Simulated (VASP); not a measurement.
Level of theory: PBE GGA, VASP's PBE PAW potentials (set 64) (plane waves; VASP).

VASP input:

### INCAR
```
! general
SYSTEM=MgO
PREC  =Accurate
ENCUT =520
LREAL =.False.
LASPH =.True.

! electronic loop
EDIFF =1E-8
NELM  =100
ALGO  =Normal

! smearing
ISMEAR=0
SIGMA =0.05

! functional
GGA   =PE

! ions
IBRION=1
NSW   =30
ISIF  =2
EDIFFG=-0.001

! output
LWAVE =.False.
LCHARG=.False.
```

### KPOINTS
```
Automatic
0
G
  10 10 10
```

File POSCAR:
```
MgO
1.0
  0.0000000000   2.1234462331   2.1234462331
  2.1234462331   0.0000000000   2.1234462331
  2.1234462331   2.1234462331   0.0000000000
Mg O
1 1
Cart
  0.0000000000   0.0000000000   0.0000000000
  2.1234462331   2.1234462331   2.1234462331
```

POTCAR, in this order: Mg O (PBE.64 set). Program: vasp_std.

The resulting files:

OUTCAR:
```
 ion  position               nearest neighbor table
   1  0.000  0.000  0.000-   2 2.12   2 2.12   2 2.12   2 2.12   2 2.12   2 2.12
   2  0.500  0.500  0.500-   1 2.12   1 2.12   1 2.12   1 2.12   1 2.12   1 2.12
  LATTYP: Found a face centered cubic cell.
 ALAT       =     4.2468924662
 Subroutine PRICEL returns:
 Original cell was already a primitive cell.
 Subroutine GETGRP returns: Found 48 space group operations
The static configuration has the point symmetry O_h .
The dynamic configuration has the point symmetry O_h .
 Subroutine INISYM returns: Found 48 space group operations
 Subroutine IBZKPT returns following result:
 Found     47 irreducible k-points:

 Following reciprocal coordinates:
            Coordinates               Weight
  0.000000  0.000000  0.000000      1.000000
  0.100000  0.000000  0.000000      8.000000
  0.200000  0.000000  0.000000      8.000000
  0.300000  0.000000  0.000000      8.000000
  0.400000  0.000000  0.000000      8.000000
  0.500000  0.000000  0.000000      4.000000
  0.100000  0.100000  0.000000      6.000000
  0.200000  0.100000  0.000000     24.000000
  0.300000  0.100000  0.000000     24.000000
  0.400000  0.100000  0.000000     24.000000
  0.500000  0.100000  0.000000     24.000000
 -0.400000  0.100000  0.000000     24.000000
 -0.300000  0.100000  0.000000     24.000000
 -0.200000  0.100000  0.000000     24.000000
 -0.100000  0.100000  0.000000     12.000000
  0.200000  0.200000  0.000000      6.000000
  0.300000  0.200000  0.000000     24.000000
  0.400000  0.200000  0.000000     24.000000
  0.500000  0.200000  0.000000     24.000000
 -0.400000  0.200000  0.000000     24.000000
 -0.300000  0.200000  0.000000     24.000000
 -0.200000  0.200000  0.000000     12.000000
  0.300000  0.300000  0.000000      6.000000
  0.400000  0.300000  0.000000     24.000000
  0.500000  0.300000  0.000000     24.000000
 -0.400000  0.300000  0.000000     24.000000
 -0.300000  0.300000  0.000000     12.000000
  0.400000  0.400000  0.000000      6.000000
  0.500000  0.400000  0.000000     24.000000
 -0.400000  0.400000  0.000000     12.000000
  0.500000  0.500000  0.000000      3.000000
  0.300000  0.200000  0.100000     24.000000
  0.400000  0.200000  0.100000     48.000000
  0.500000  0.200000  0.100000     48.000000
 -0.400000  0.200000  0.100000     24.000000
  0.400000  0.300000  0.100000     24.000000
  0.500000  0.300000  0.100000     48.000000
 -0.400000  0.300000  0.100000     48.000000
 -0.300000  0.300000  0.100000     48.000000
 -0.200000  0.300000  0.100000     24.000000
...
   k-points           NKPTS =     47   k-points in BZ     NKDIM =     47   number of bands    NBANDS=      8
   number of dos      NEDOS =    301   number of ions     NIONS =      2
   total plane-waves  NPLWV =  13824
   dimension x,y,z NGX =    24 NGY =   24 NGZ =   24
   dimension x,y,z NGXF=    48 NGYF=   48 NGZF=   48
   ions per type =               1   1
   PREC   = accura    normal or accurate (medium, high low for compatibility)
   ISTART =      0    job   : 0-new  1-cont  2-samecut
   ICHARG =      2    charge: 1-file 2-atom 10-const
   ISPIN  =      1    spin polarized calculation?
   LNONCOLLINEAR =      F non collinear calculations
   LSORBIT =      F    spin-orbit coupling
   INIWAV =      1    electr: 0-lowe 1-rand  2-diag
   ENCUT  =  520.0 eV  38.22 Ry    6.18 a.u.   5.58  5.58  5.58*2*pi/ulx,y,z
   NELM   =    100;   NELMIN=  2; NELMDL= -5     # of ELM steps
   EDIFF  = 0.1E-07   stopping-criterion for ELM
   LREAL  =      F    real-space projection
   NLSPLINE    = F    spline interpolate recip. space projectors
   LMAXMIX     =    2 max onsite mixed and CHGCAR
...
```

**OSZICAR**
```
       N       E                     dE             d eps       ncg     rms          rms(c)
DAV:   1     0.127205641204E+02    0.12721E+02   -0.48709E+03   896   0.886E+02
DAV:   2    -0.130943450022E+02   -0.25815E+02   -0.22746E+02   952   0.136E+02
DAV:   3    -0.134683510426E+02   -0.37401E+00   -0.37401E+00   896   0.185E+01
DAV:   4    -0.134688678848E+02   -0.51684E-03   -0.51684E-03  1040   0.704E-01
DAV:   5    -0.134688683467E+02   -0.46197E-06   -0.46197E-06   936   0.147E-02    0.720E+00
DAV:   6    -0.119330977454E+02    0.15358E+01   -0.10267E+01   752   0.224E+01    0.231E+00
DAV:   7    -0.119174608781E+02    0.15637E-01   -0.52239E-02   816   0.270E+00    0.132E+00
DAV:   8    -0.119117940513E+02    0.56668E-02   -0.25836E-02   768   0.243E+00    0.162E-01
DAV:   9    -0.119116862197E+02    0.10783E-03   -0.42471E-04  1064   0.186E-01    0.758E-02
DAV:  10    -0.119117965300E+02   -0.11031E-03   -0.13953E-04   792   0.126E-01    0.537E-03
DAV:  11    -0.119117967155E+02   -0.18553E-06   -0.99294E-07  1056   0.901E-03    0.313E-03
DAV:  12    -0.119117966137E+02    0.10176E-06   -0.46085E-07   808   0.605E-03    0.297E-04
DAV:  13    -0.119117965971E+02    0.16680E-07   -0.41547E-09   608   0.797E-04    0.859E-05
DAV:  14    -0.119117965923E+02    0.47533E-08   -0.26373E-10   448   0.221E-04
   1 F= -.11911797E+02 E0= -.11911797E+02  d E =-.119118E+02
```

OUTCAR:
```
------------------------ aborting loop because EDIFF is reached ----------------------------------------
  FORCE on cell =-STRESS in cart. coord.  units (eV):
  Direction    XX          YY          ZZ          XY          YZ          ZX
  --------------------------------------------------------------------------------------
  Total        0.0000858      0.0000858      0.0000858      0.0000000      0.0000000      0.0000000
  in kB        0.0071768      0.0071768      0.0071768      0.0000000      0.0000000      0.0000000
  external PRESSURE =       0.0071768 kB  Pullay stress =       0.0000000 kB
  volume of cell :       19.15
      direct lattice vectors                 reciprocal lattice vectors
     0.000000000  2.123446233  2.123446233    -0.235466287  0.235466287  0.235466287
     2.123446233  0.000000000  2.123446233     0.235466287 -0.235466287  0.235466287
     2.123446233  2.123446233  0.000000000     0.235466287  0.235466287 -0.235466287
  FREE ENERGIE OF THE ION-ELECTRON SYSTEM (eV)
  ---------------------------------------------------
  free  energy   TOTEN  =       -11.9117965923 eV

  energy  without entropy=      -11.9117965923  energy(sigma->0) =      -11.91179659

 reached required accuracy - stopping structural energy minimisation
```
(Selected blocks of OUTCAR.)

OUTCAR:
```
 val. band max:        3.0039200732   @ k =   0.0000   0.0000   0.0000

 cond. band min:       7.4937161783   @ k =   0.0000   0.0000   0.0000


 Fermi energy:         3.2260128771

 k-point     1 :       0.0000    0.0000    0.0000
  band No.  band energies     occupation
      1     -14.1347      2.00000
      2       3.0039      2.00000
      3       3.0039      2.00000
      4       3.0039      2.00000
      5       7.4937      0.00000
      6      18.6635      0.00000
      7      18.6635      0.00000
      8      18.6635      0.00000

 k-point     2 :       0.1000    0.0000    0.0000
  band No.  band energies     occupation
      1     -14.0335      2.00000
      2       2.3566      2.00000
      3       2.9393      2.00000
      4       2.9393      2.00000
      5       8.1253      0.00000
      6      17.4208      0.00000
      7      18.8941      0.00000
      8      18.8941      0.00000

 k-point     3 :       0.2000    0.0000    0.0000
  band No.  band energies     occupation
      1     -13.7555      2.00000
      2       1.0602      2.00000
      3       2.7754      2.00000
      4       2.7754      2.00000
      5       9.3240      0.00000
      6      15.9015      0.00000
      7      19.3461      0.00000
      8      19.3461      0.00000

 k-point     4 :       0.3000    0.0000    0.0000
  band No.  band energies     occupation
      1     -13.3818      2.00000
      2      -0.2258      2.00000
      3       2.5825      2.00000
      4       2.5825      2.00000
      5      10.2837      0.00000
      6      15.1682      0.00000
      7      19.4166      0.00000
      8      19.4166      0.00000

 k-point     5 :       0.4000    0.0000    0.0000
  band No.  band energies     occupation
      1     -13.0482      2.00000
      2      -1.1605      2.00000
      3       2.4334      2.00000
      4       2.4334      2.00000
      5      10.6794      0.00000
      6      15.1915      0.00000
      7      19.1790      0.00000
...
```

The compound is MgO in the rock salt structure. It was relaxed first. The start is the result of an earlier pass.
